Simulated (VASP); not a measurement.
Calculation: revPBE GGA, VASP's PBE PAW potentials (set 64) (plane waves; VASP 6.6.1).

VASP input:

INCAR:
```
NSW = 60
ISPIN = 2   ! spin-polarised
LCHARG = .False.
ALGO = Normal
MAGMOM = 2*3.6 2*0.0
LREAL = .False.   ! projection in real space or not
LORBIT = 10
LMAXMIX = 4   ! l cut-off of mixed one-centre charges
NELM = 100   ! most electronic steps
IBRION = 2   ! conjugate gradients
PREC = Accurate
LASPH = .True.
ISMEAR = 1
GGA = RE
SIGMA = 0.1   ! width (eV)
ENCUT = 520   ! plane-wave cut-off (eV)
LWAVE = .False.
SYSTEM = MnAs
ISIF = 3   ! ions, shape and volume
EDIFF = 1E-6
EDIFFG = -0.02
```

**POSCAR**
```
MnAs
1
    1.8743573603    -3.2464816660    -0.0000000000
    1.8743573603     3.2464816660    -0.0000000000
    0.0000000000    -0.0000000000     5.5558505118
Mn As
2 2
Direct
  0.0000000000   0.0000000000   0.5000000000
  0.0000000000   0.0000000000   0.0000000000
  0.3333330000   0.6666670000   0.2500000000
  0.6666670000   0.3333330000   0.7500000000
```

### KPOINTS
```
Automatic mesh
0
gamma
9 9 5
```

POTCAR, in this order: Mn_pv As (PBE.64 set). Program: vasp_std.

The run wrote:

File OUTCAR:
```
 ion  position               nearest neighbor table
   1  0.000  0.000  0.500-   3 2.57   4 2.57   4 2.57   3 2.57   4 2.57   3 2.57   2 2.78   2 2.78
  LATTYP: Found a hexagonal cell.
 ALAT       =     3.7487142758
 C/A-ratio  =     1.4820682781
 Subroutine PRICEL returns:
 Original cell was already a primitive cell.
 Subroutine GETGRP returns: Found 24 space group operations
The static configuration has the point symmetry D_3d.
 The point group associated with its full space group is D_6h.
The dynamic configuration has the point symmetry D_3d.
The overall configuration has the point symmetry D_3d.
 Subroutine INISYM returns: Found 24 space group operations
 Subroutine IBZKPT returns following result:
 Found     36 irreducible k-points:

 Following reciprocal coordinates:
            Coordinates               Weight
  0.000000  0.000000  0.000000      1.000000
  0.111111  0.000000  0.000000      6.000000
  0.222222  0.000000  0.000000      6.000000
  0.333333  0.000000  0.000000      6.000000
  0.444444  0.000000  0.000000      6.000000
  0.111111  0.111111  0.000000      6.000000
  0.222222  0.111111  0.000000     12.000000
  0.333333  0.111111  0.000000     12.000000
  0.444444  0.111111  0.000000      6.000000
  0.222222  0.222222  0.000000      6.000000
  0.333333  0.222222  0.000000     12.000000
  0.333333  0.333333  0.000000      2.000000
  0.000000  0.000000  0.200000      2.000000
  0.111111  0.000000  0.200000     12.000000
  0.222222  0.000000  0.200000     12.000000
  0.333333  0.000000  0.200000     12.000000
  0.444444  0.000000  0.200000     12.000000
  0.111111  0.111111  0.200000     12.000000
  0.222222  0.111111  0.200000     24.000000
  0.333333  0.111111  0.200000     24.000000
  0.444444  0.111111  0.200000     12.000000
  0.222222  0.222222  0.200000     12.000000
  0.333333  0.222222  0.200000     24.000000
  0.333333  0.333333  0.200000      4.000000
  0.000000  0.000000  0.400000      2.000000
  0.111111  0.000000  0.400000     12.000000
  0.222222  0.000000  0.400000     12.000000
  0.333333  0.000000  0.400000     12.000000
  0.444444  0.000000  0.400000     12.000000
  0.111111  0.111111  0.400000     12.000000
  0.222222  0.111111  0.400000     24.000000
  0.333333  0.111111  0.400000     24.000000
  0.444444  0.111111  0.400000     12.000000
  0.222222  0.222222  0.400000     12.000000
  0.333333  0.222222  0.400000     24.000000
  0.333333  0.333333  0.400000      4.000000
   k-points           NKPTS =     36   k-points in BZ     NKDIM =     36   number of bands    NBANDS=     26
   number of dos      NEDOS =    301   number of ions     NIONS =      4
   total plane-waves  NPLWV =  32928
   dimension x,y,z NGX =    28 NGY =   28 NGZ =   42
   dimension x,y,z NGXF=    56 NGYF=   56 NGZF=   84
   ions per type =               2   2
   PREC   = accura    normal or accurate (medium, high low for compatibility)
   ISTART =      0    job   : 0-new  1-cont  2-samecut
   ICHARG =      2    charge: 1-file 2-atom 10-const
   ISPIN  =      2    spin polarized calculation?
   LNONCOLLINEAR =      F non collinear calculations
   LSORBIT =      F    spin-orbit coupling
   INIWAV =      1    electr: 0-lowe 1-rand  2-diag
   ENCUT  =  520.0 eV  38.22 Ry    6.18 a.u.   6.97  6.97 10.33*2*pi/ulx,y,z
   NELM   =    100;   NELMIN=  2; NELMDL= -5     # of ELM steps
   EDIFF  = 0.1E-05   stopping-criterion for ELM
   LREAL  =      F    real-space projection
   NLSPLINE    = F    spline interpolate recip. space projectors
   LMAXMIX     =    4 max onsite mixed and CHGCAR
   VOSKOWN=      0    Vosko Wilk Nusair interpolation
   EDIFFG = -.2E-01   stopping-criterion for IOM
...
```

OSZICAR:
```
       N       E                     dE             d eps       ncg     rms          rms(c)
DAV:   1     0.340469785206E+03    0.34047E+03   -0.19693E+04  3928   0.147E+03
DAV:   2    -0.861656678566E+01   -0.34909E+03   -0.33580E+03  3776   0.413E+02
DAV:   3    -0.289542495272E+02   -0.20338E+02   -0.19700E+02  4444   0.105E+02
DAV:   4    -0.294467321757E+02   -0.49248E+00   -0.49070E+00  4094   0.151E+01
DAV:   5    -0.294527132994E+02   -0.59811E-02   -0.59795E-02  4194   0.201E+00    0.171E+01
DAV:   6    -0.302991196404E+02   -0.84641E+00   -0.34362E+01  3948   0.606E+01    0.210E+01
DAV:   7    -0.268370987601E+02    0.34620E+01   -0.13906E+01  3892   0.422E+01    0.559E+00
DAV:   8    -0.269533503696E+02   -0.11625E+00   -0.93936E-01  3986   0.554E+00    0.317E+00
DAV:   9    -0.269467267944E+02    0.66236E-02   -0.18848E-01  4052   0.374E+00    0.147E+00
DAV:  10    -0.269514666900E+02   -0.47399E-02   -0.25635E-02  3956   0.113E+00    0.806E-01
DAV:  11    -0.269546834436E+02   -0.32168E-02   -0.10120E-02  4244   0.868E-01    0.171E-01
DAV:  12    -0.269548280986E+02   -0.14466E-03   -0.10184E-03  4176   0.231E-01    0.482E-02
DAV:  13    -0.269548295628E+02   -0.14642E-05   -0.78860E-05  3956   0.561E-02    0.410E-02
DAV:  14    -0.269548442013E+02   -0.14639E-04   -0.36451E-05  4266   0.527E-02    0.761E-03
DAV:  15    -0.269548437649E+02    0.43641E-06   -0.31909E-06  3550   0.108E-02
   1 F= -.26954844E+02 E0= -.26955450E+02  d E =-.269548E+02  mag=     6.2951
       N       E                     dE             d eps       ncg     rms          rms(c)
DAV:   1    -0.270239108333E+02   -0.69067E-01   -0.80390E-01  3890   0.106E+01    0.250E+00
DAV:   2    -0.270265932348E+02   -0.26824E-02   -0.63553E-01  3922   0.955E+00    0.297E+00
DAV:   3    -0.269575455165E+02    0.69048E-01   -0.16615E-01  3914   0.507E+00    0.410E-01
DAV:   4    -0.269568765493E+02    0.66897E-03   -0.92859E-03  3888   0.461E-01    0.260E-01
DAV:   5    -0.269561727789E+02    0.70377E-03   -0.26124E-03  4062   0.478E-01    0.840E-02
DAV:   6    -0.269561735399E+02   -0.76106E-06   -0.11320E-04  3970   0.946E-02    0.496E-02
DAV:   7    -0.269561568441E+02    0.16696E-04   -0.17319E-05  4174   0.350E-02    0.177E-02
DAV:   8    -0.269561555284E+02    0.13157E-05   -0.21042E-06  3318   0.107E-02    0.503E-03
DAV:   9    -0.269561548941E+02    0.63440E-06   -0.36933E-07  2016   0.650E-03
   2 F= -.26956155E+02 E0= -.26956307E+02  d E =-.131113E-02  mag=     6.2414
       N       E                     dE             d eps       ncg     rms          rms(c)
DAV:   1    -0.269561627623E+02   -0.72338E-05   -0.94866E-05  3900   0.115E-01    0.277E-02
DAV:   2    -0.269561609248E+02    0.18374E-05   -0.79909E-05  3954   0.107E-01    0.330E-02
DAV:   3    -0.269561533021E+02    0.76227E-05   -0.19725E-05  3938   0.551E-02    0.419E-03
DAV:   4    -0.269561536772E+02   -0.37503E-06   -0.10732E-06  2640   0.565E-03
   3 F= -.26956154E+02 E0= -.26956311E+02  d E =-.130991E-02  mag=     6.2424
       N       E                     dE             d eps       ncg     rms          rms(c)
DAV:   1    -0.269564819536E+02   -0.32865E-03   -0.38297E-03  3900   0.734E-01    0.176E-01
DAV:   2    -0.269564963130E+02   -0.14359E-04   -0.32930E-03  3946   0.688E-01    0.210E-01
DAV:   3    -0.269561480990E+02    0.34821E-03   -0.80053E-04  3928   0.352E-01    0.264E-02
DAV:   4    -0.269561470472E+02    0.10518E-05   -0.44877E-05  3932   0.364E-02    0.182E-02
DAV:   5    -0.269561467750E+02    0.27217E-06   -0.15004E-05  4142   0.328E-02    0.534E-03
DAV:   6    -0.269561469720E+02   -0.19692E-06   -0.40478E-07  1936   0.500E-03
   4 F= -.26956147E+02 E0= -.26956340E+02  d E =-.130321E-02  mag=     6.2463
       N       E                     dE             d eps       ncg     rms          rms(c)
DAV:   1    -0.269562174748E+02   -0.70700E-04   -0.77459E-04  3898   0.330E-01    0.780E-02
DAV:   2    -0.269562303656E+02   -0.12891E-04   -0.65271E-04  3946   0.307E-01    0.938E-02
DAV:   3    -0.269561572337E+02    0.73132E-04   -0.15905E-04  3928   0.157E-01    0.116E-02
DAV:   4    -0.269561549766E+02    0.22571E-05   -0.87100E-06  3908   0.157E-02    0.794E-03
DAV:   5    -0.269561530337E+02    0.19429E-05   -0.27954E-06  2698   0.146E-02    0.210E-03
DAV:   6    -0.269561529520E+02    0.81684E-07   -0.10198E-07  1914   0.258E-03
   5 F= -.26956153E+02 E0= -.26956331E+02  d E =-.130919E-02  mag=     6.2447
       N       E                     dE             d eps       ncg     rms          rms(c)
DAV:   1    -0.269561790055E+02   -0.25972E-04   -0.29758E-04  3910   0.204E-01    0.486E-02
DAV:   2    -0.269561855065E+02   -0.65010E-05   -0.24863E-04  3946   0.189E-01    0.580E-02
DAV:   3    -0.269561567360E+02    0.28771E-04   -0.61048E-05  3928   0.971E-02    0.737E-03
DAV:   4    -0.269561553969E+02    0.13391E-05   -0.34245E-06  3482   0.985E-03    0.511E-03
DAV:   5    -0.269561542269E+02    0.11700E-05   -0.11032E-06  1922   0.930E-03    0.148E-03
DAV:   6    -0.269561541645E+02    0.62420E-07   -0.94305E-08  1914   0.237E-03
   6 F= -.26956154E+02 E0= -.26956322E+02  d E =-.131040E-02  mag=     6.2435
       N       E                     dE             d eps       ncg     rms          rms(c)
DAV:   1    -0.269567347387E+02   -0.58051E-03   -0.15966E-02  3886   0.946E-01    0.170E-01
DAV:   2    -0.269563873258E+02    0.34741E-03   -0.59673E-04  4082   0.254E-01    0.922E-02
DAV:   3    -0.269562891163E+02    0.98210E-04   -0.21523E-04  4368   0.138E-01    0.717E-02
DAV:   4    -0.269562606895E+02    0.28427E-04   -0.96639E-05  3944   0.110E-01    0.187E-02
DAV:   5    -0.269562647517E+02   -0.40622E-05   -0.57810E-06  3270   0.216E-02    0.872E-03
DAV:   6    -0.269562627137E+02    0.20380E-05   -0.68145E-07  1960   0.829E-03    0.355E-03
DAV:   7    -0.269562609955E+02    0.17182E-05   -0.22749E-07  1924   0.486E-03    0.137E-03
DAV:   8    -0.269562609435E+02    0.52021E-07   -0.87757E-08  1910   0.329E-03
   7 F= -.26956261E+02 E0= -.26956434E+02  d E =-.106779E-03  mag=     6.2442
```

### OUTCAR
```
------------------------ aborting loop because EDIFF is reached ----------------------------------------
  FORCE on cell =-STRESS in cart. coord.  units (eV):
  Direction    XX          YY          ZZ          XY          YZ          ZX
  --------------------------------------------------------------------------------------
  Total       -0.0125563     -0.0125563      0.0494844      0.0000000     -0.0000000      0.0000000
  in kB       -0.3001509     -0.3001508      1.1828974      0.0000000     -0.0000000      0.0000000
  external PRESSURE =       0.1941986 kB  Pullay stress =       0.0000000 kB
  volume of cell :       67.02
      direct lattice vectors                 reciprocal lattice vectors
     1.866515805 -3.232899700 -0.000000000     0.267878793 -0.154659917  0.000000000
     1.866515805  3.232899700 -0.000000000     0.267878793  0.154659917  0.000000000
    -0.000000000  0.000000000  5.553639239     0.000000000  0.000000000  0.180062110
 POSITION                                       TOTAL-FORCE (eV/Angst)
 -----------------------------------------------------------------------------------
      1.86652     -3.23290      2.77682         0.000000      0.000000     -0.000000
      1.86652     -3.23290      5.55364         0.000000      0.000000     -0.000000
      1.86652      1.07764      1.38841        -0.000000      0.000000      0.000000
      1.86652     -1.07764      4.16523         0.000000     -0.000000     -0.000000
 -----------------------------------------------------------------------------------
    total drift:                                0.000000     -0.000000      0.000000
  FREE ENERGIE OF THE ION-ELECTRON SYSTEM (eV)
  ---------------------------------------------------
  free  energy   TOTEN  =       -26.9562609435 eV

  energy  without entropy=      -26.9567802092  energy(sigma->0) =      -26.95643403

 total charge

# of ion       s       p       d       tot
------------------------------------------
    1        0.283   6.247   5.057  11.587
    2        0.283   6.247   5.057  11.587
    3        1.223   1.515   0.051   2.788
    4        1.223   1.515   0.051   2.788
--------------------------------------------------
tot          3.012  15.523  10.216  28.751

 magnetization (x)

# of ion       s       p       d       tot
------------------------------------------
    1        0.035   0.027   3.126   3.188
    2        0.035   0.027   3.126   3.188
    3        0.009  -0.146   0.008  -0.129
    4        0.009  -0.146   0.008  -0.129
--------------------------------------------------
tot          0.088  -0.238   6.269   6.119

 reached required accuracy - stopping structural energy minimisation
```
(Selected blocks of OUTCAR.)

File CONTCAR:
```
MnAs
   1.00000000000000
     1.8665158046486647   -3.2328996996429944   -0.0000000000000000
     1.8665158046486647    3.2328996996429944   -0.0000000000000000
    -0.0000000000000000    0.0000000000000000    5.5536392388558324
  Mn              As
     2     2
Direct
     1.0000000000000000    0.0000000000000000    0.5000000000000000
     1.0000000000000000    0.0000000000000000    1.0000000000000000
     0.3333330000000032    0.6666669999999968    0.2500000000000000
     0.6666669999999968    0.3333330000000032    0.7500000000000000
```

The moments were started parallel, and other spin orders were not tried in this run.

The compound is MnAs in the NiAs type structure. This run relaxes it. Symmetry was kept, so distortions that lower it aren't found. The start is the result of an earlier pass.
